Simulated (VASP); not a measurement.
# A VASP study of MnSi (Brownleeite) (optB86b-vdW + U): structure first, properties next, part 4 of 11

How well does optB86b-vdW + U reproduce what experiment finds for MnSi (Brownleeite)? The cell is relaxed first, and properties follow on it. The start is a cell from a database of measured crystal structures.

VASP 6.6.1; optB86b-vdW, DFT+U (Mn d 4 eV), spin-polarised from a ferromagnetic start; plane waves and PAW (Mn_pv, Si).

Still holding for the runs below: The magnetic state follows from one typed start and may not be the lowest. The k-mesh is coarse for a metal. A U on the itinerant d states of such a compound is hard to justify; it moves the bands at the Fermi level and favours large moments.

So far, moment of the cell, from the last line of the log (μB): step 2 (relaxing cell and atoms (optB86b-vdW + U)) 13.6.

**4. Single point with fields (optB86b-vdW + U)**

The relaxed cell gets a fresh self-consistent run, on a basis set for its own volume, to fix the density and to check the remaining stress.

Contents of INCAR:

```
SYSTEM = MnSi
PREC = Accurate
ENCUT = 400
EDIFF = 1E-06
NELM = 100
ISMEAR = 0
SIGMA = 0.05
LREAL = .FALSE.
ALGO = Normal
GGA = MK
AGGAC = 0
LUSE_VDW = .TRUE.
PARAM1 = 0.1234
PARAM2 = 1
LASPH = .TRUE.
NBANDS = 56
ISPIN = 2
MAGMOM = 4 4 4 4 0 0 0 0
LDAU = .TRUE.
LDAUTYPE = 2
LDAUL = 2 -1
LDAUU = 4 0
LDAUJ = 0 0
LDAUPRINT = 1
LMAXMIX = 4
LORBIT = 11
LWAVE = .FALSE.
LCHARG = .TRUE.
ISIF = 2
LELF = .TRUE.
LVHAR = .TRUE.
```

Contents of POSCAR:

```
MnSi
1.0
    4.8892970227      0.0000000000      0.0000000000
    0.0000000000      4.8892970227      0.0000000000
    0.0000000000      0.0000000000      4.8892970227
Mn Si
4 4
Direct
    0.1443272968      0.1443272968      0.1443272968
    0.3556727032      0.8556727032      0.6443272968
    0.6443272968      0.3556727032      0.8556727032
    0.8556727032      0.6443272968      0.3556727032
    0.8441453037      0.8441453037      0.8441453037
    0.6558546963      0.1558546963      0.3441453037
    0.3441453037      0.6558546963      0.1558546963
    0.1558546963      0.3441453037      0.6558546963
```

Contents of KPOINTS:

```
Automatic mesh
0
Gamma
5 5 5
0 0 0
```

The projector-augmented-wave data sets are Mn_pv and Si (PBE family, release 64).

On the command line:

```sh
$ mpirun -np 4 vasp_std
```

Log:

```text
[banner, memory and clock lines left out]
running    4 mpi-ranks, on    1 nodes
 distrk:  each k-point on    4 cores,    1 groups
 distr:  one band on    1 cores,    4 groups

 POSCAR found type information on POSCAR MnSi
 POSCAR found :  2 types and       8 ions
 [... a notice as in an earlier step ...]

 [... a notice as in an earlier step ...]

 LDA part: xc-table for (Slater+PW92), standard interpolation
 POSCAR, INCAR and KPOINTS ok, starting setup
 FFT: planning ... GRIDC
 FFT: planning ... GRID_SOFT
 FFT: planning ... GRID
 WAVECAR not read
 entering main loop
       N       E                     dE             d eps       ncg     rms          rms(c)
DAV:   1     0.706286517194E+03    0.70629E+03   -0.30566E+04  2616   0.114E+03
DAV:   2     0.158485089401E+02   -0.69044E+03   -0.64796E+03  2472   0.370E+02
DAV:   3    -0.307318620621E+02   -0.46580E+02   -0.44813E+02  2752   0.108E+02
DAV:   4    -0.318100164446E+02   -0.10782E+01   -0.10728E+01  2856   0.157E+01
DAV:   5    -0.318264835473E+02   -0.16467E-01   -0.16465E-01  2688   0.221E+00    0.266E+01
DAV:   6    -0.334181103398E+02   -0.15916E+01   -0.45941E+01  2648   0.569E+01    0.312E+01
DAV:   7    -0.294438509889E+02    0.39743E+01   -0.13439E+01  2640   0.320E+01    0.109E+01
DAV:   8    -0.298188077851E+02   -0.37496E+00   -0.88179E-01  2960   0.417E+00    0.654E+00
DAV:   9    -0.296838111068E+02    0.13500E+00   -0.31487E-01  2992   0.377E+00    0.481E+00
DAV:  10    -0.298051054389E+02   -0.12129E+00   -0.96617E-02  2744   0.214E+00    0.268E+00
DAV:  11    -0.298559722714E+02   -0.50867E-01   -0.30964E-02  3080   0.110E+00    0.657E-01
DAV:  12    -0.298585207159E+02   -0.25484E-02   -0.53982E-03  2712   0.331E-01    0.360E-01
DAV:  13    -0.298593480669E+02   -0.82735E-03   -0.61160E-04  2840   0.137E-01    0.137E-01
DAV:  14    -0.298594304591E+02   -0.82392E-04   -0.10960E-04  2816   0.628E-02    0.868E-02
DAV:  15    -0.298594195639E+02    0.10895E-04   -0.49175E-05  2896   0.418E-02    0.731E-02
DAV:  16    -0.298594613235E+02   -0.41760E-04   -0.19604E-05  2568   0.313E-02    0.282E-02
DAV:  17    -0.298594688342E+02   -0.75107E-05   -0.92502E-06  2696   0.150E-02    0.563E-03
DAV:  18    -0.298594693283E+02   -0.49407E-06   -0.10346E-06  1744   0.487E-03
   1 F= -.29859469E+02 E0= -.29856119E+02  d E =-.669978E-02  mag=    13.5559
```

Elapsed: 25 s, on 4 MPI ranks of Intel Xeon 6975P-C (Granite Rapids), shared host; peak memory 0.98 GiB.

OUTCAR, selected parts (step 4):

```text
  LATTYP: Found a simple cubic cell.
 ALAT       =     4.8892970227

 Found     11 irreducible k-points:

   ENCUT  =  400.0 eV  29.40 Ry    5.42 a.u.   7.97  7.97  7.97*2*pi/ulx,y,z

   NELECT =      68.0000    total number of electrons

atom =   1  type =  1  l = 2

 onsite density matrix

spin component  1

  0.8850 -0.0096 -0.0030 -0.0096 -0.0004
 -0.0096  0.8850  0.0018 -0.0096 -0.0024
 -0.0030  0.0018  0.8767  0.0012 -0.0000
 -0.0096 -0.0096  0.0012  0.8850  0.0028
 -0.0004 -0.0024 -0.0000  0.0028  0.8767

spin component  2

  0.1212  0.0065 -0.0046  0.0065  0.0119
  0.0065  0.1212 -0.0080  0.0065 -0.0099
 -0.0046 -0.0080  0.1439  0.0125  0.0000
  0.0065  0.0065  0.0125  0.1212 -0.0020
  0.0119 -0.0099  0.0000 -0.0020  0.1439

 occupancies and eigenvectors

  o =  0.1079  v =  0.0000  0.0000  0.0000  0.0000  0.0000  0.7461 -0.3114  0.1773 -0.4347 -0.3548      0.0000  0.0000  0.0000  0.0000  0.0000  0.0000  0.0000  0.0000  0.0000  0.0000
  o =  0.1079  v =  0.0000  0.0000  0.0000  0.0000  0.0000  0.0712 -0.6817 -0.3548  0.6106 -0.1773      0.0000  0.0000  0.0000  0.0000  0.0000  0.0000  0.0000  0.0000  0.0000  0.0000
  o =  0.1342  v =  0.0000  0.0000  0.0000  0.0000  0.0000  0.5774  0.5774 -0.0000  0.5774  0.0000      0.0000  0.0000  0.0000  0.0000  0.0000  0.0000  0.0000  0.0000  0.0000  0.0000
  o =  0.1506  v =  0.0000  0.0000  0.0000  0.0000  0.0000  0.2243  0.0902 -0.8467 -0.3145  0.3546      0.0000  0.0000  0.0000  0.0000  0.0000  0.0000  0.0000  0.0000  0.0000  0.0000
  o =  0.1506  v =  0.0000  0.0000  0.0000  0.0000  0.0000 -0.2337  0.3111 -0.3546 -0.0774 -0.8467      0.0000  0.0000  0.0000  0.0000  0.0000  0.0000  0.0000  0.0000  0.0000  0.0000
  o =  0.8658  v =  0.5774  0.5774  0.0000  0.5774  0.0000  0.0000  0.0000  0.0000  0.0000  0.0000      0.0000  0.0000  0.0000  0.0000  0.0000  0.0000  0.0000  0.0000  0.0000  0.0000
  o =  0.8760  v =  0.1577 -0.0932  0.9807 -0.0645  0.0212  0.0000  0.0000  0.0000  0.0000  0.0000      0.0000  0.0000  0.0000  0.0000  0.0000  0.0000  0.0000  0.0000  0.0000  0.0000
  o =  0.8760  v =  0.0166  0.1282 -0.0212 -0.1449  0.9807  0.0000  0.0000  0.0000  0.0000  0.0000      0.0000  0.0000  0.0000  0.0000  0.0000  0.0000  0.0000  0.0000  0.0000  0.0000
  o =  0.8953  v = -0.7948  0.3119  0.1881  0.4829  0.0481  0.0000  0.0000  0.0000  0.0000  0.0000      0.0000  0.0000  0.0000  0.0000  0.0000  0.0000  0.0000  0.0000  0.0000  0.0000
  o =  0.8953  v = -0.0987  0.7377  0.0481 -0.6390 -0.1881  0.0000  0.0000  0.0000  0.0000  0.0000      0.0000  0.0000  0.0000  0.0000  0.0000  0.0000  0.0000  0.0000  0.0000  0.0000

atom =   2  type =  1  l = 2

 onsite density matrix

spin component  1

  0.8850  0.0096 -0.0030  0.0096 -0.0004
  0.0096  0.8850 -0.0018 -0.0096  0.0024
 -0.0030 -0.0018  0.8767 -0.0012 -0.0000
  0.0096 -0.0096 -0.0012  0.8850 -0.0028
 -0.0004  0.0024 -0.0000 -0.0028  0.8767

spin component  2

  0.1212 -0.0065 -0.0046 -0.0065  0.0119
 -0.0065  0.1212  0.0080  0.0065  0.0099
 -0.0046  0.0080  0.1439 -0.0125  0.0000
 -0.0065  0.0065 -0.0125  0.1212  0.0020
  0.0119  0.0099  0.0000  0.0020  0.1439

 occupancies and eigenvectors

  o =  0.1079  v =  0.0000  0.0000  0.0000  0.0000  0.0000  0.5500 -0.1660  0.3562  0.7160 -0.1745      0.0000  0.0000  0.0000  0.0000  0.0000  0.0000  0.0000  0.0000  0.0000  0.0000
  o =  0.1079  v =  0.0000  0.0000  0.0000  0.0000  0.0000 -0.5092 -0.7309  0.1745  0.2217  0.3562      0.0000  0.0000  0.0000  0.0000  0.0000  0.0000  0.0000  0.0000  0.0000  0.0000
  o =  0.1342  v =  0.0000  0.0000  0.0000  0.0000  0.0000  0.5774 -0.5774  0.0000 -0.5774  0.0000      0.0000  0.0000  0.0000  0.0000  0.0000  0.0000  0.0000  0.0000  0.0000  0.0000
  o =  0.1506  v =  0.0000  0.0000  0.0000  0.0000  0.0000 -0.3231 -0.1417  0.3901 -0.1813 -0.8309      0.0000  0.0000  0.0000  0.0000  0.0000  0.0000  0.0000  0.0000  0.0000  0.0000
  o =  0.1506  v =  0.0000  0.0000  0.0000  0.0000  0.0000  0.0229  0.2912  0.8309 -0.2683  0.3901      0.0000  0.0000  0.0000  0.0000  0.0000  0.0000  0.0000  0.0000  0.0000  0.0000
  o =  0.8658  v =  0.5774 -0.5774  0.0000 -0.5774  0.0000  0.0000  0.0000  0.0000  0.0000  0.0000      0.0000  0.0000  0.0000  0.0000  0.0000  0.0000  0.0000  0.0000  0.0000  0.0000
  o =  0.8760  v = -0.1498 -0.1199 -0.9599 -0.0299  0.2021  0.0000  0.0000  0.0000  0.0000  0.0000      0.0000  0.0000  0.0000  0.0000  0.0000  0.0000  0.0000  0.0000  0.0000  0.0000
  o =  0.8760  v =  0.0520 -0.1037  0.2021  0.1557  0.9599  0.0000  0.0000  0.0000  0.0000  0.0000      0.0000  0.0000  0.0000  0.0000  0.0000  0.0000  0.0000  0.0000  0.0000  0.0000
  o =  0.8953  v =  0.6235  0.7472 -0.1653 -0.1237  0.1018  0.0000  0.0000  0.0000  0.0000  0.0000      0.0000  0.0000  0.0000  0.0000  0.0000  0.0000  0.0000  0.0000  0.0000  0.0000
  o =  0.8953  v =  0.5028 -0.2886 -0.1018  0.7913 -0.1653  0.0000  0.0000  0.0000  0.0000  0.0000      0.0000  0.0000  0.0000  0.0000  0.0000  0.0000  0.0000  0.0000  0.0000  0.0000

atom =   3  type =  1  l = 2

 onsite density matrix

spin component  1

  0.8850  0.0096  0.0030 -0.0096  0.0004
  0.0096  0.8850  0.0018  0.0096 -0.0024
  0.0030  0.0018  0.8767 -0.0012  0.0000
 -0.0096  0.0096 -0.0012  0.8850 -0.0028
  0.0004 -0.0024  0.0000 -0.0028  0.8767

spin component  2

  0.1212 -0.0065  0.0046  0.0065 -0.0119
 -0.0065  0.1212 -0.0080 -0.0065 -0.0099
[...]
spin component  2

  0.1212  0.0065  0.0046 -0.0065 -0.0119
  0.0065  0.1212  0.0080 -0.0065  0.0099
  0.0046  0.0080  0.1439  0.0125 -0.0000
 -0.0065 -0.0065  0.0125  0.1212 -0.0020
 -0.0119  0.0099 -0.0000 -0.0020  0.1439

 occupancies and eigenvectors

  o =  0.1079  v =  0.0000  0.0000  0.0000  0.0000  0.0000 -0.3441  0.7487 -0.2632  0.4046 -0.2968      0.0000  0.0000  0.0000  0.0000  0.0000  0.0000  0.0000  0.0000  0.0000  0.0000
  o =  0.1079  v =  0.0000  0.0000  0.0000  0.0000  0.0000 -0.6658  0.0349  0.2968 -0.6310 -0.2632      0.0000  0.0000  0.0000  0.0000  0.0000  0.0000  0.0000  0.0000  0.0000  0.0000
  o =  0.1342  v =  0.0000  0.0000  0.0000  0.0000  0.0000 -0.5774 -0.5774 -0.0000  0.5774 -0.0000      0.0000  0.0000  0.0000  0.0000  0.0000  0.0000  0.0000  0.0000  0.0000  0.0000
  o =  0.1506  v =  0.0000  0.0000  0.0000  0.0000  0.0000 -0.1130 -0.2064 -0.9179 -0.3194 -0.0110      0.0000  0.0000  0.0000  0.0000  0.0000  0.0000  0.0000  0.0000  0.0000  0.0000
  o =  0.1506  v =  0.0000  0.0000  0.0000  0.0000  0.0000  0.3035 -0.2496  0.0110  0.0539 -0.9179      0.0000  0.0000  0.0000  0.0000  0.0000  0.0000  0.0000  0.0000  0.0000  0.0000
  o =  0.8658  v = -0.5774 -0.5774  0.0000  0.5774  0.0000  0.0000  0.0000  0.0000  0.0000  0.0000      0.0000  0.0000  0.0000  0.0000  0.0000  0.0000  0.0000  0.0000  0.0000  0.0000
  o =  0.8760  v = -0.0203 -0.1260  0.0016 -0.1463  0.9810  0.0000  0.0000  0.0000  0.0000  0.0000      0.0000  0.0000  0.0000  0.0000  0.0000  0.0000  0.0000  0.0000  0.0000  0.0000
  o =  0.8760  v =  0.1572 -0.0962 -0.9810  0.0611  0.0016  0.0000  0.0000  0.0000  0.0000  0.0000      0.0000  0.0000  0.0000  0.0000  0.0000  0.0000  0.0000  0.0000  0.0000  0.0000
  o =  0.8953  v = -0.5164 -0.2720 -0.1055 -0.7884 -0.1630  0.0000  0.0000  0.0000  0.0000  0.0000      0.0000  0.0000  0.0000  0.0000  0.0000  0.0000  0.0000  0.0000  0.0000  0.0000
  o =  0.8953  v = -0.6123  0.7533 -0.1630  0.1411  0.1055  0.0000  0.0000  0.0000  0.0000  0.0000      0.0000  0.0000  0.0000  0.0000  0.0000  0.0000  0.0000  0.0000  0.0000  0.0000

 E-fermi :   8.9460

 spin component 1
 k-point     1 :       0.0000    0.0000    0.0000
  band No.  band energies     occupation
    ...
     35       5.8376      1.00000
     36       5.8376      1.00000
     37       6.3957      1.00000
     38       6.3957      1.00000
     39       6.3957      1.00000
     40       9.2337      0.00000
     41       9.2337      0.00000
     42       9.2337      0.00000
     43      10.0707      0.00000
     44      10.0707      0.00000
    ...

 k-point     2 :       0.2000    0.0000    0.0000
  band No.  band energies     occupation
    ...
     37       6.3276      1.00000
     38       6.3875      1.00000
     39       7.7225      1.00000
     40       8.2238      1.00000
     41       8.5660      1.00000
     42       9.0199      0.01823
     43       9.2351      0.00000
     44      10.5064      0.00000
     45      10.9902      0.00000
     46      11.0513      0.00000
    ...

 k-point     3 :       0.4000    0.0000    0.0000
  band No.  band energies     occupation
    ...
     38       6.3483      1.00000
     39       7.7197      1.00000
     40       8.0024      1.00000
     41       8.0286      1.00000
     42       8.1127      1.00000
     43      10.1946      0.00000
     44      11.0517      0.00000
     45      11.4788      0.00000
     46      11.4864      0.00000
     47      11.9506      0.00000
    ...

 k-point     4 :       0.2000    0.2000    0.0000
  band No.  band energies     occupation
    ...
     37       6.3443      1.00000
     38       6.7483      1.00000
     39       7.6052      1.00000
     40       8.1658      1.00000
     41       8.4644      1.00000
     42       9.1523      0.00000
     43       9.3918      0.00000
     44       9.8215      0.00000
     45      11.0218      0.00000
     46      11.3597      0.00000
    ...

Total vdW correction in eV:     10.6232322

  Total        0.0236661      0.0236661      0.0236661     -0.0000000     -0.0000000     -0.0000000
  in kB        0.3244131      0.3244131      0.3244131     -0.0000000     -0.0000000     -0.0000000
  external PRESSURE =       0.3244131 kB  Pullay stress =       0.0000000 kB

  energy-cutoff  :      400.00
  volume of cell :      116.88
      direct lattice vectors                 reciprocal lattice vectors
     4.889297023  0.000000000  0.000000000     0.204528380  0.000000000  0.000000000
     0.000000000  4.889297023  0.000000000     0.000000000  0.204528380  0.000000000
     0.000000000  0.000000000  4.889297023     0.000000000  0.000000000  0.204528380

 POSITION                                       TOTAL-FORCE (eV/Angst)
 -----------------------------------------------------------------------------------
      0.70566      0.70566      0.70566         0.002892      0.002892      0.002892
      1.73899      4.18364      3.15031        -0.002892     -0.002892      0.002892
      3.15031      1.73899      4.18364         0.002892     -0.002892     -0.002892
      4.18364      3.15031      1.73899        -0.002892      0.002892     -0.002892
      4.12728      4.12728      4.12728         0.004185      0.004185      0.004185
      3.20667      0.76202      1.68263        -0.004185     -0.004185      0.004185
      1.68263      3.20667      0.76202         0.004185     -0.004185     -0.004185
      0.76202      1.68263      3.20667        -0.004185      0.004185     -0.004185
 -----------------------------------------------------------------------------------
    total drift:                                0.000001      0.000000      0.000000

  FREE ENERGIE OF THE ION-ELECTRON SYSTEM (eV)
  ---------------------------------------------------
  free  energy   TOTEN  =       -29.8594693283 eV

  energy  without entropy=      -29.8527695498  energy(sigma->0) =      -29.85611944

Total vdW correction in eV:     10.6232374

 total charge
# of ion       s       p       d       tot
------------------------------------------
    1        0.291   6.276   5.035  11.602
    2        0.291   6.276   5.035  11.602
    3        0.291   6.276   5.035  11.602
    4        0.291   6.276   5.035  11.602
    5        0.797   0.816   0.000   1.613
    6        0.797   0.816   0.000   1.613
    7        0.797   0.816   0.000   1.613
    8        0.797   0.816   0.000   1.613
--------------------------------------------------
tot          4.353  28.367  20.140  52.860

[... 6 parts as in an earlier step ...]

[... 10 further parts left out ...]
```

With spin, VASP writes an ELF for each channel.

This step gave:

- SCF cycles: 18
- pressure: 0.03244 GPa

Valence electrons inside each PAW sphere by angular momentum. Sphere charges, by row:

```tsv
atom	s (e)	p (e)	d (e)	tot (e)
Mn1	0.291	6.276	5.035	11.6
Mn2	0.291	6.276	5.035	11.6
Mn3	0.291	6.276	5.035	11.6
Mn4	0.291	6.276	5.035	11.6
Si5	0.797	0.816	0	1.613
Si6	0.797	0.816	0	1.613
Si7	0.797	0.816	0	1.613
Si8	0.797	0.816	0	1.613
```

Spin density in the ac plane at fractional y = 0.144, with atoms of Mn and Si within 0.2 Å of it.

Ten even steps from '_' (0.0 e/Å³) to '@' (5.1 e/Å³), each cell a mean:
```
____________________________
____________________________
____________________________
____________________________
____________________________
____________________________
____________________________
____________________________
____________________________
____________________________
..--++::____________________
::##@@++____________________
..++##--____________________
__..::..____________________
```
Columns run along a (4.9 Å), rows up along c (4.9 Å). Atoms in or near the plane, at fractional coordinates: Mn at (0.14, 0.14), Si at (0.66, 0.34).

Valence density in the ac plane at fractional y = 0.144, with atoms of Mn and Si within 0.2 Å of it. It is the smooth field of the valence electrons, not physical close to the nuclei.

Values in e/Å³, 14 rows by 14 columns, each cell a mean:
```
 0  0  0  0  0  0  0  0  0  0  0  0  0  0
 0  0  0  0  0  0  0  0  0  0  0  0  0  0
 0  0  0  0  0  0  0  0  0  0  0  0  0  0
 0  0  0  0  0  0  0  0  0  0  0  0  0  0
 0  0  0  0  0  0  0  0  0  0  0  0  0  0
 0  0  0  0  0  0  0  0  0  0  0  0  0  0
 0  0  0  0  0  0  0  0  0  0  0  0  0  0
 0  0  0  0  0  0  0  0  0  0  0  0  0  0
 0  0  0  0  0  0  0  0  0  0  0  0  0  0
 0  1  1  1  0  0  0  0  0  0  0  0  0  0
 2  6  8  4  1  0  0  0  0  0  0  0  0  0
 3 11 15  8  1  0  0  0  0  0  0  0  0  0
 2  9 11  6  1  0  0  0  0  0  0  0  0  0
 1  2  3  2  0  0  0  0  0  0  0  0  0  0
```
Columns run along a (4.9 Å), rows up along c (4.9 Å). Atoms in or near the plane, at fractional coordinates: Mn at (0.14, 0.14), Si at (0.66, 0.34).

ELF of up spins in the ac plane at fractional y = 0.144, with atoms of Mn and Si within 0.2 Å of it. It is the smooth field of the valence electrons, not physical close to the nuclei.

Ten even steps from '_' (0.02) to '@' (0.71), each cell a mean:
```
::::::::::::::::::::::------
==--------::::::::::::--====
++**##**++--::::::::::--==++
**%%%%%%**==::::::::----====
**%%@@%%**==----------------
++##@@%%**====++####**==----
==**####++==**%%@@@@%%**==--
--==++====++##@@%%**##%%**==
::::::::--++%%@@++::++%%%%==
::------::==%%@@++::**@@%%--
--::::------##@@%%##@@@@**--
--____::--::++%%@@@@@@##==::
--..__::--::--++******==--::
--------::::::::----------::
```
Columns run along a (4.9 Å), rows up along c (4.9 Å). Atoms in or near the plane, at fractional coordinates: Mn at (0.14, 0.14), Si at (0.66, 0.34).

In this run the pressure is 0.03 GPa, small enough to go on.

[end of part 4 of 11]

[Lines on the potential files, build, host, timing and source positions are cut from VASP's logs without a mark.]

[Logs are printed without paths, hosts, clocks, repeated set-up lines and the standing remarks that a program may print on its own settings, such as how far it seeks lower states.]

[Hosts, paths, dates, database ids (printed as entryN), source tags and the programs' standing remarks are cut or masked in the printed files.]

[A measured line is paired with the nearest computed mode of its activity, which favours agreement.]

[In band tables of VASP the shares of atoms and orbitals are scaled to a sum of 1 inside the atoms' spheres.]
